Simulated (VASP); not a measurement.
```xyz
4
Lattice="3.5515 0.0000 0.0000 0.0000 3.5122 0.0000 0.0000 0.0000 3.6152" Properties=species:S:1:pos:R:3 pbc="T T T"
Fe     0.0000     0.0000     0.0000
Ni     0.0000     1.7561     1.8076
Ni     1.7757     0.0000     1.8076
Ni     1.8340     1.7561     0.0000
```
Starting moments (μB, in the order of the record's atoms Fe Ni Ni Ni): 3.0 0.7 0.7 0.7.

The base run (VASP): PBE GGA, plane waves, VASP's PBE PAW potentials (set 64). Run with 400 eV cut-off, 8×8×8 Γ-centred mesh, first-order Methfessel-Paxton smearing of 0.10 eV, potentials Fe Ni.

The base run took about 70 core-seconds. Costs are core time on shared hosts, one run each; read them as rough ratios.

The base run's pressure lies -0.53 GPa from that at 700 eV (Pulay error).

```
setting                                        cost over the base run  electronic steps  pressure (GPa)
---------------------------------------------  ----------------------  ----------------  --------------
IVDW = 13                                        within a factor of 2                18           -8.10
base run                                                    reference                18           -2.53
GGA = RE                                         within a factor of 2                18            1.56
IVDW = 11                                        within a factor of 2                18           -8.63
GGA = PS                                         within a factor of 2                18          -11.71
GGA = 91                                         within a factor of 2                18           -2.68
GGA removed, LMIXTAU = .TRUE., METAGGA = TPSS                       ?                18               ?
```

Q: Fill in the missing entries.

A: 
- GGA removed, LMIXTAU = .TRUE., METAGGA = TPSS, cost over the base run: about 3 times
- GGA removed, LMIXTAU = .TRUE., METAGGA = TPSS, pressure (GPa): -9.21

Left out are runs that failed, have no time on record or changed the cell.

The compound is Ni3Fe in the L1_2 structure. The cell was not relaxed at this level, it is distorted from the ideal structure.
